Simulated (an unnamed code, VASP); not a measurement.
**ZnAu (Au-Zn-Zn-Au stack, (100) layers) in two plane-wave programs**

One calculation is typed for both programs; each brings its own data sets. How far apart do they land? The cell is taken from a series of runs on this material, whose earlier steps may have relaxed, scaled, displaced or heated it; both programs get it as it stands.

Method: plane waves, with VASP 6.6.1 beside it; PBEsol, in the unnamed code.

## 1. Starting point

The cell holds 4 atoms: 2 Au and 2 Zn. Cell: a = 2.751 Å, b = 2.751 Å, c = 35.577 Å, α = 90.0°, β = 90.0°, γ = 90.0°. It derives from ZnAu. Vacuum lies along c.

Coordinates:

```cif
data_structure
_symmetry_space_group_name_H-M 'P 1'
_symmetry_Int_Tables_number 1
_cell_length_a 2.7514
_cell_length_b 2.7514
_cell_length_c 35.5774
_cell_angle_alpha 90.000
_cell_angle_beta 90.000
_cell_angle_gamma 90.000
_cell_volume 269.33
loop_
_atom_site_label
_atom_site_type_symbol
_atom_site_fract_x
_atom_site_fract_y
_atom_site_fract_z
_atom_site_occupancy
Au1 Au 0.00000 0.00000 0.15785 1
Au2 Au 0.50000 0.50000 0.31686 1
Zn3 Zn 0.50000 0.50000 0.21118 1
Zn4 Zn 0.00000 0.00000 0.26353 1
```

## 2. VASP: zone-centre phonons, PBEsol

Second derivatives magnify differences that forces hide, and they need a tight electronic threshold.

Lines of VASP's logs that name or quote its potential files are left out.

File INCAR:

```
SYSTEM = ZnAu
PREC = Accurate
ENCUT = 500
EDIFF = 1E-08
NELM = 120
ISMEAR = 1
SIGMA = 0.2
LREAL = .FALSE.
ALGO = Normal
GGA = PS
NBANDS = 29
LASPH = .TRUE.
LORBIT = 11
LWAVE = .FALSE.
LCHARG = .FALSE.
ISIF = 2
IBRION = 8
GGA_COMPAT = .FALSE.
NELMDL = -8
```

File POSCAR:

```
ZnAu
1.0
    2.7514275254      0.0000000000      0.0000000000
    0.0000000000      2.7514275254      0.0000000000
    0.0000000000      0.0000000000     35.5773943932
Au Zn
2 2
Direct
    0.0000000000      0.0000000000      0.1578480142
    0.5000000000      0.5000000000      0.3168551025
    0.5000000000      0.5000000000      0.2111757573
    0.0000000000      0.0000000000      0.2635273594
```

File KPOINTS:

```
Automatic mesh
0
Gamma
9 9 1
0 0 0
```

Potentials, in the order of the species: Au and Zn (PBE family, release 64).

Run with:

```sh
$ mpirun -np 1 vasp_std
```

Numbers of over 12 decimals in the logs are rounded to 6 here.

The program printed:

```text
[banner, memory and clock lines left out]
running    1 mpi-ranks, on    1 nodes
 distrk:  each k-point on    1 cores,    1 groups
 distr:  one band on    1 cores,    1 groups

 POSCAR found type information on POSCAR AuZn
 POSCAR found :  2 types and       4 ions
|                                                                             |
|               ----> ADVICE to this user running VASP <----                  |
|                                                                             |
|     You enforced a specific xc type in the INCAR file but a different       |
|     [... a line on the potential file left out ...]
|     I HOPE YOU KNOW WHAT YOU ARE DOING!                                     |
|                                                                             |

 LDA part: xc-table for (Slater+PW92), standard interpolation
 POSCAR, INCAR and KPOINTS ok, starting setup
 FFT: planning ... GRIDC
 FFT: planning ... GRID_SOFT
 FFT: planning ... GRID
 WAVECAR not read
 entering main loop
       N       E                     dE             d eps       ncg     rms          rms(c)
DAV:   1     0.307933988019E+03    0.30793E+03   -0.19309E+04   886   0.136E+03
DAV:   2     0.960109817724E+01   -0.29833E+03   -0.28481E+03  1066   0.311E+02
DAV:   3    -0.112333293175E+02   -0.20834E+02   -0.20172E+02  1007   0.991E+01
DAV:   4    -0.116378398971E+02   -0.40451E+00   -0.40106E+00  1032   0.125E+01
DAV:   5    -0.116457997434E+02   -0.79598E-02   -0.79581E-02  1199   0.144E+00
DAV:   6    -0.116460028977E+02   -0.20315E-03   -0.20315E-03  1076   0.185E-01
DAV:   7    -0.116460122886E+02   -0.93909E-05   -0.93906E-05  1253   0.322E-02
DAV:   8    -0.116460127884E+02   -0.49984E-06   -0.49995E-06  1070   0.477E-03    0.117E+01
DAV:   9    -0.106641888578E+02    0.98182E+00   -0.35727E+00   940   0.221E+01    0.770E+00
DAV:  10    -0.105995751732E+02    0.64614E-01   -0.20600E-01  1033   0.358E+00    0.339E+00
DAV:  11    -0.105919475279E+02    0.76276E-02   -0.51416E-02   955   0.266E+00    0.416E-01
DAV:  12    -0.105905808892E+02    0.13666E-02   -0.64510E-03  1135   0.177E+00    0.111E-01
DAV:  13    -0.105906218387E+02   -0.40950E-04   -0.11148E-03   984   0.308E-01    0.580E-02
DAV:  14    -0.105907139803E+02   -0.92142E-04   -0.17090E-04  1045   0.735E-02    0.226E-02
[...]
DAV:  19    -0.105908869934E+02   -0.18256E-04   -0.21847E-06   993   0.373E-03    0.106E-03
DAV:  20    -0.105908956546E+02   -0.86612E-05   -0.10226E-06   920   0.369E-03    0.297E-04
DAV:  21    -0.105908969593E+02   -0.13047E-05   -0.41401E-08   729   0.899E-04    0.258E-04
DAV:  22    -0.105908987511E+02   -0.17918E-05   -0.70885E-08   678   0.761E-04    0.159E-04
DAV:  23    -0.105908991077E+02   -0.35659E-06   -0.10358E-08   639   0.441E-04    0.773E-05
DAV:  24    -0.105908993107E+02   -0.20306E-06   -0.70097E-09   599   0.208E-04    0.636E-05
DAV:  25    -0.105908993217E+02   -0.10942E-07   -0.24638E-10   570   0.156E-04    0.192E-05
DAV:  26    -0.105908993253E+02   -0.36280E-08   -0.27477E-10   564   0.816E-05
   1 F= -.10590899E+02 E0= -.10589401E+02  d E =-.449571E-02
 Linear response reoptimize wavefunctions to high precision
DAV:   1    -0.105908993293E+02   -0.39681E-08   -0.44943E-11   580   0.470E-05
DAV:   2    -0.105908993291E+02    0.11642E-09    0.18030E-11   560   0.243E-05
DAV:   3    -0.105908993292E+02   -0.94587E-10    0.28522E-11   555   0.119E-05
 Linear response DOF=           4
 Linear response progress:
  Degree of freedom:   1/  4
       N       E                     dE             d eps       ncg     rms          rms(c)
RMM:   1    -0.271414887102E+00   -0.27141E+00   -0.24178E-01  2499   0.267E+00
RMM:   2    -0.270681042524E+00    0.73384E-03   -0.92250E-03  2241   0.582E-01    0.970E-02
RMM:   3    -0.270134493990E+00    0.54655E-03   -0.53164E-04  2242   0.155E-01    0.541E-02
RMM:   4    -0.269756949343E+00    0.37754E-03   -0.58211E-04  2293   0.106E-01    0.153E-02
RMM:   5    -0.269755611254E+00    0.13381E-05   -0.18117E-05  2303   0.263E-02    0.976E-03
RMM:   6    -0.269674887736E+00    0.80724E-04   -0.46128E-06  2323   0.111E-02    0.212E-03
RMM:   7    -0.269656940895E+00    0.17947E-04   -0.37618E-07  2460   0.331E-03    0.102E-03
RMM:   8    -0.269654728502E+00    0.22124E-05   -0.68159E-08  2409   0.138E-03    0.365E-04
RMM:   9    -0.269654955647E+00   -0.22714E-06   -0.11630E-08  2465   0.482E-04    0.553E-05
RMM:  10    -0.269654653808E+00    0.30184E-06   -0.12065E-09  2471   0.150E-04    0.294E-05
RMM:  11    -0.269654464634E+00    0.18917E-06   -0.13404E-10  2233   0.636E-05    0.130E-05
RMM:  12    -0.269654366888E+00    0.97746E-07    0.12964E-10  2481   0.297E-05    0.679E-06
RMM:  13    -0.269654320213E+00    0.46675E-07    0.16687E-10  2451   0.137E-05    0.210E-06
RMM:  14    -0.269654331270E+00   -0.11057E-07    0.26739E-10  2170   0.723E-06    0.919E-07
RMM:  15    -0.269654336426E+00   -0.51566E-08    0.12338E-09  1838   0.540E-06    0.253E-07
 first order change of Fermi-energy  -0.16732E-04
 force on displaced ion       1 direction 1 :  -1.275   0.000  -0.001
 Linear response progress:
  Degree of freedom:   2/  4
       N       E                     dE             d eps       ncg     rms          rms(c)
RMM:   1    -0.355065846413E+00   -0.35507E+00   -0.26901E-01  1665   0.283E+00
RMM:   2    -0.351412571076E+00    0.36533E-02   -0.15213E-02  1293   0.825E-01    0.162E-01
RMM:   3    -0.351396098560E+00    0.16473E-04   -0.10093E-03  1438   0.227E-01    0.116E-01
RMM:   4    -0.351390064181E+00    0.60344E-05   -0.31395E-04  1333   0.104E-01    0.602E-02
RMM:   5    -0.351576312035E+00   -0.18625E-03   -0.14772E-04  1413   0.688E-02    0.383E-02
RMM:   6    -0.351536536951E+00    0.39775E-04   -0.39972E-05  1339   0.328E-02    0.781E-03
RMM:   7    -0.351468815535E+00    0.67721E-04   -0.22847E-06  1302   0.124E-02    0.408E-03
RMM:   8    -0.351427164098E+00    0.41651E-04   -0.13066E-06  1357   0.553E-03    0.150E-03
RMM:   9    -0.351412149798E+00    0.15014E-04    0.18345E-07  1402   0.193E-03    0.267E-04
RMM:  10    -0.351408885134E+00    0.32647E-05   -0.10934E-07  1450   0.660E-04    0.125E-04
RMM:  11    -0.351407358227E+00    0.15269E-05    0.31868E-08  1497   0.234E-04    0.526E-05
RMM:  12    -0.351406598768E+00    0.75946E-06   -0.23018E-08  1341   0.134E-04    0.284E-05
RMM:  13    -0.351406905765E+00   -0.30700E-06    0.93105E-09  1537   0.584E-05    0.158E-05
RMM:  14    -0.351406820438E+00    0.85327E-07    0.18156E-09  1390   0.648E-05    0.110E-05
RMM:  15    -0.351406966216E+00   -0.14578E-06    0.31451E-09  1461   0.327E-05    0.520E-06
RMM:  16    -0.351407067055E+00   -0.10084E-06    0.74505E-09  1545   0.279E-05    0.325E-06
RMM:  17    -0.351407086740E+00   -0.19685E-07    0.18691E-08  1514   0.126E-05    0.207E-06
RMM:  18    -0.351407124669E+00   -0.37929E-07    0.16406E-08  1288   0.646E-06    0.118E-06
RMM:  19    -0.351407138164E+00   -0.13495E-07    0.34192E-09  1283   0.617E-06    0.564E-07
RMM:  20    -0.351407136829E+00    0.13348E-08    0.28809E-09  1152   0.510E-06    0.393E-07
 first order change of Fermi-energy   0.54250E+00
 force on displaced ion       1 direction 3 :   0.000   0.000  -4.312
 Linear response progress:
  Degree of freedom:   3/  4
       N       E                     dE             d eps       ncg     rms          rms(c)
RMM:   1    -0.204166680891E+00   -0.20417E+00    0.69970E-03  2324   0.161E+00
RMM:   2    -0.203824233221E+00    0.34245E-03   -0.79255E-04  1933   0.276E-01    0.418E-02
RMM:   3    -0.203643987894E+00    0.18025E-03   -0.54012E-05  2342   0.450E-02    0.246E-02
RMM:   4    -0.203413411985E+00    0.23058E-03   -0.22735E-05  2398   0.267E-02    0.251E-03
RMM:   5    -0.203415686175E+00   -0.22742E-05   -0.87649E-07  2404   0.408E-03    0.148E-03
RMM:   6    -0.203419344378E+00   -0.36582E-05   -0.28572E-07  2455   0.228E-03    0.287E-04
RMM:   7    -0.203418830872E+00    0.51351E-06   -0.23033E-08  2490   0.566E-04    0.235E-04
RMM:   8    -0.203418586601E+00    0.24427E-06   -0.77122E-09  2487   0.245E-04    0.135E-04
RMM:   9    -0.203418143025E+00    0.44358E-06    0.42151E-10  2521   0.156E-04    0.320E-05
RMM:  10    -0.203417967093E+00    0.17593E-06   -0.48337E-10  2496   0.653E-05    0.237E-05
RMM:  11    -0.203417895447E+00    0.71646E-07   -0.21701E-10  2551   0.197E-05    0.750E-06
RMM:  12    -0.203417884455E+00    0.10993E-07    0.59081E-10  2263   0.848E-06    0.412E-06
RMM:  13    -0.203417884238E+00    0.21675E-09   -0.44886E-10  1970   0.525E-06    0.215E-06
 first order change of Fermi-energy  -0.39346E-03
 force on displaced ion       3 direction 1 :  -1.977   0.000   0.001
 Linear response progress:
  Degree of freedom:   4/  4
       N       E                     dE             d eps       ncg     rms          rms(c)
RMM:   1    -0.232201278959E+00   -0.23220E+00    0.11431E-02  1410   0.177E+00
RMM:   2    -0.229942108438E+00    0.22592E-02   -0.14461E-03  1173   0.394E-01    0.114E-01
RMM:   3    -0.229785353342E+00    0.15676E-03   -0.30206E-04  1291   0.129E-01    0.985E-02
RMM:   4    -0.229695186450E+00    0.90167E-04   -0.87192E-05  1433   0.543E-02    0.494E-02
RMM:   5    -0.229576133499E+00    0.11905E-03   -0.26534E-05  1461   0.330E-02    0.156E-02
RMM:   6    -0.229556896461E+00    0.19237E-04   -0.71645E-06  1325   0.180E-02    0.311E-03
RMM:   7    -0.229562100127E+00   -0.52037E-05   -0.88256E-07  1503   0.478E-03    0.136E-03
RMM:   8    -0.229565308052E+00   -0.32079E-05    0.34451E-07  1451   0.154E-03    0.589E-04
RMM:   9    -0.229565247201E+00    0.60852E-07    0.49225E-09  1507   0.596E-04    0.225E-04
RMM:  10    -0.229564621238E+00    0.62596E-06    0.27947E-08  1471   0.291E-04    0.132E-04
RMM:  11    -0.229564011005E+00    0.61023E-06   -0.98538E-09  1398   0.336E-04    0.868E-05
RMM:  12    -0.229564208531E+00   -0.19753E-06    0.52705E-09  1380   0.223E-04    0.484E-05
RMM:  13    -0.229564307196E+00   -0.98666E-07   -0.11967E-08  1472   0.120E-04    0.248E-05
RMM:  14    -0.229564267811E+00    0.39385E-07   -0.38971E-09  1421   0.703E-05    0.160E-05
RMM:  15    -0.229564264236E+00    0.35755E-08   -0.70519E-09  1461   0.647E-05    0.948E-06
 first order change of Fermi-energy  -0.50015E+00
 force on displaced ion       3 direction 3 :   0.000  -0.000  -6.339
 Linear response finished
```

Hardware: 1 MPI rank of Intel Xeon Platinum 8488C (Sapphire Rapids), shared host.

Parts of OUTCAR (step 2):

```text
ion  position               nearest neighbor table
   1  0.000  0.000  0.158-   3 2.72   3 2.72   3 2.72   3 2.72
   2  0.500  0.500  0.317-   4 2.72   4 2.72   4 2.72   4 2.72
   3  0.500  0.500  0.211-   4 2.69   4 2.69   4 2.69   4 2.69   1 2.72   1 2.72   1 2.72   1 2.72

  LATTYP: Found a simple tetragonal cell.
 ALAT       =     2.7514275254
 C/A-ratio  =    12.9305220889

 Subroutine GETGRP returns: Found 16 space group operations
 (whereof  8 operations were pure point group operations)

The static configuration has the point symmetry C_4v.
 The point group associated with its full space group is D_4h.

 Found     15 irreducible k-points:

   k-points           NKPTS =     15   k-points in BZ     NKDIM =     15   number of bands    NBANDS=     29

   dimension x,y,z NGX =    20 NGY =   20 NGZ =  270
   dimension x,y,z NGXF=    40 NGYF=   40 NGZF=  540

   ENCUT  =  500.0 eV  36.75 Ry    6.06 a.u.   5.02  5.02 64.87*2*pi/ulx,y,z

   NELECT =      46.0000    total number of electrons

 k-points in reciprocal lattice and weights: Automatic mesh
   0.00000000  0.00000000  0.00000000       0.012
   0.11111111  0.00000000  0.00000000       0.049
   0.22222222  0.00000000  0.00000000       0.049
   0.33333333  0.00000000  0.00000000       0.049
   0.44444444  0.00000000  0.00000000       0.049
   0.11111111  0.11111111  0.00000000       0.049
   0.22222222  0.11111111  0.00000000       0.099
   0.33333333  0.11111111  0.00000000       0.099
   0.44444444  0.11111111  0.00000000       0.099
[...]
0.44444444  0.33333333  0.00000000       0.099
   0.44444444  0.44444444  0.00000000       0.049

 average (electrostatic) potential at core
       1 -75.8199       2 -75.8199       3 -42.0332       4 -42.0332

  Total        0.0563481      0.0563481      0.0994021      0.0000000     -0.0000000      0.0000000
  in kB        0.3351963      0.3351963      0.5913109      0.0000000     -0.0000000      0.0000000
  external PRESSURE =       0.4205678 kB  Pullay stress =       0.0000000 kB

  energy-cutoff  :      500.00
  volume of cell :      269.33
      direct lattice vectors                 reciprocal lattice vectors
     2.751427525  0.000000000  0.000000000     0.363447698  0.000000000  0.000000000
     0.000000000  2.751427525  0.000000000     0.000000000  0.363447698  0.000000000
     0.000000000  0.000000000 35.577394393     0.000000000  0.000000000  0.028107736

 POSITION                                       TOTAL-FORCE (eV/Angst)
 -----------------------------------------------------------------------------------
      0.00000      0.00000      5.61582        -0.000000      0.000000     -0.023566
      1.37571      1.37571     11.27288         0.000000     -0.000000      0.023566
      1.37571      1.37571      7.51308         0.000000     -0.000000      0.004096
      0.00000      0.00000      9.37562        -0.000000     -0.000000     -0.004096
 -----------------------------------------------------------------------------------
    total drift:                               -0.000000      0.000000     -0.000293

 Eigenvectors and eigenvalues of the dynamical matrix
 ----------------------------------------------------

   1 f  =    5.869558 THz    36.879518 2PiTHz  195.787364 cm-1    24.274528 meV
             X         Y         Z           dx          dy          dz
      0.000000  0.000000  5.615821    -0.000000   -0.000000    0.199362
      1.375714  1.375714 11.272879     0.000000    0.000000   -0.199362
      1.375714  1.375714  7.513083     0.000000    0.000000   -0.678421
      0.000000  0.000000  9.375617    -0.000000   -0.000000    0.678421

   2 f  =    4.522760 THz    28.417339 2PiTHz  150.863036 cm-1    18.704624 meV
             X         Y         Z           dx          dy          dz
      0.000000  0.000000  5.615821    -0.000000   -0.000000    0.350815
      1.375714  1.375714 11.272879     0.000000    0.000000    0.350815
      1.375714  1.375714  7.513083     0.000000    0.000000   -0.613945
      0.000000  0.000000  9.375617    -0.000000   -0.000000   -0.613945

   3 f  =    3.356472 THz    21.089336 2PiTHz  111.959857 cm-1    13.881247 meV
             X         Y         Z           dx          dy          dz
      0.000000  0.000000  5.615821     0.148706    0.152142    0.000000
      1.375714  1.375714 11.272879    -0.148706   -0.152142    0.000000
      1.375714  1.375714  7.513083    -0.471357   -0.482246    0.000000
      0.000000  0.000000  9.375617     0.471357    0.482246   -0.000000

   4 f  =    3.356472 THz    21.089336 2PiTHz  111.959857 cm-1    13.881247 meV
             X         Y         Z           dx          dy          dz
      0.000000  0.000000  5.615821    -0.152142    0.148706    0.000000
      1.375714  1.375714 11.272879     0.152142   -0.148706    0.000000
      1.375714  1.375714  7.513083     0.482246   -0.471357    0.000000
      0.000000  0.000000  9.375617    -0.482246    0.471357    0.000000

   5 f  =    2.461370 THz    15.465246 2PiTHz   82.102477 cm-1    10.179405 meV
             X         Y         Z           dx          dy          dz
      0.000000  0.000000  5.615821    -0.189455    0.308049   -0.000000
      1.375714  1.375714 11.272879    -0.189455    0.308049   -0.000000
      1.375714  1.375714  7.513083     0.318318   -0.517578    0.000000
      0.000000  0.000000  9.375617     0.318318   -0.517578   -0.000000

   6 f  =    2.461370 THz    15.465246 2PiTHz   82.102477 cm-1    10.179405 meV
             X         Y         Z           dx          dy          dz
      0.000000  0.000000  5.615821    -0.308049   -0.189455    0.000000
      1.375714  1.375714 11.272879    -0.308049   -0.189455   -0.000000
      1.375714  1.375714  7.513083     0.517578    0.318318    0.000000
      0.000000  0.000000  9.375617     0.517578    0.318318   -0.000000

   7 f  =    1.783638 THz    11.206928 2PiTHz   59.495759 cm-1     7.376531 meV
             X         Y         Z           dx          dy          dz
      0.000000  0.000000  5.615821    -0.000000   -0.000000   -0.678421
      1.375714  1.375714 11.272879    -0.000000   -0.000000    0.678421
      1.375714  1.375714  7.513083     0.000000    0.000000   -0.199362
      0.000000  0.000000  9.375617     0.000000    0.000000    0.199362

   8 f  =    0.784252 THz     4.927603 2PiTHz   26.159843 cm-1     3.243406 meV
             X         Y         Z           dx          dy          dz
      0.000000  0.000000  5.615821    -0.657405    0.150194   -0.000000
      1.375714  1.375714 11.272879     0.657405   -0.150194    0.000000
      1.375714  1.375714  7.513083    -0.207401    0.047384   -0.000000
      0.000000  0.000000  9.375617     0.207401   -0.047384   -0.000000

   9 f  =    0.784252 THz     4.927603 2PiTHz   26.159843 cm-1     3.243406 meV
             X         Y         Z           dx          dy          dz
      0.000000  0.000000  5.615821     0.150194    0.657405   -0.000000
      1.375714  1.375714 11.272879    -0.150194   -0.657405   -0.000000
      1.375714  1.375714  7.513083     0.047384    0.207401   -0.000000
      0.000000  0.000000  9.375617    -0.047384   -0.207401   -0.000000

  10 f/i=    0.016234 THz     0.101999 2PiTHz    0.541495 cm-1     0.067137 meV
             X         Y         Z           dx          dy          dz
      0.000000  0.000000  5.615821     0.000000    0.000000    0.613945
      1.375714  1.375714 11.272879     0.000000    0.000000    0.613945
      1.375714  1.375714  7.513083     0.000000    0.000000    0.350815
      0.000000  0.000000  9.375617     0.000000    0.000000    0.350815

  11 f/i=    0.034809 THz     0.218710 2PiTHz    1.161097 cm-1     0.143958 meV
             X         Y         Z           dx          dy          dz
      0.000000  0.000000  5.615821     0.606000    0.044458   -0.000000
      1.375714  1.375714 11.272879     0.606000    0.044458   -0.000000
      1.375714  1.375714  7.513083     0.360676    0.026460   -0.000000
      0.000000  0.000000  9.375617     0.360676    0.026460   -0.000000

  12 f/i=    0.034809 THz     0.218710 2PiTHz    1.161097 cm-1     0.143958 meV
             X         Y         Z           dx          dy          dz
      0.000000  0.000000  5.615821     0.044458   -0.606000    0.000000
      1.375714  1.375714 11.272879     0.044458   -0.606000    0.000000
      1.375714  1.375714  7.513083     0.026460   -0.360676    0.000000
      0.000000  0.000000  9.375617     0.026460   -0.360676    0.000000

 ELASTIC MODULI CONTR FROM IONIC RELAXATION (kBar)
 Direction    XX          YY          ZZ          XY          YZ          ZX
 --------------------------------------------------------------------------------
 XX        -141.7260   -141.7260   -195.5642      0.0000     -0.0000     -0.0000
 YY        -141.7260   -141.7260   -195.5642      0.0000     -0.0000     -0.0000
 ZZ        -195.5642   -195.5642   -269.9967      0.0000     -0.0000     -0.0000
 XY           0.0000      0.0000      0.0000      0.0000      0.0000      0.0000
 YZ          -0.0000     -0.0000     -0.0000      0.0000     -6.0247      0.0000
 ZX          -0.0000     -0.0000     -0.0000      0.0000      0.0000    -17.6102
 --------------------------------------------------------------------------------
```

[end of part 1 of 2]

[Lines on the potential files, build, host, timing and source positions are cut from VASP's logs without a mark.]

[Logs are printed without paths, hosts, clocks, repeated set-up lines and the standing remarks that a program may print on its own settings, such as how far it seeks lower states.]

[Hosts, paths, dates, database ids (printed as entryN), source tags and the programs' standing remarks are cut or masked in the printed files.]

[VASP runs that did not converge can be left out without a line of their own.]
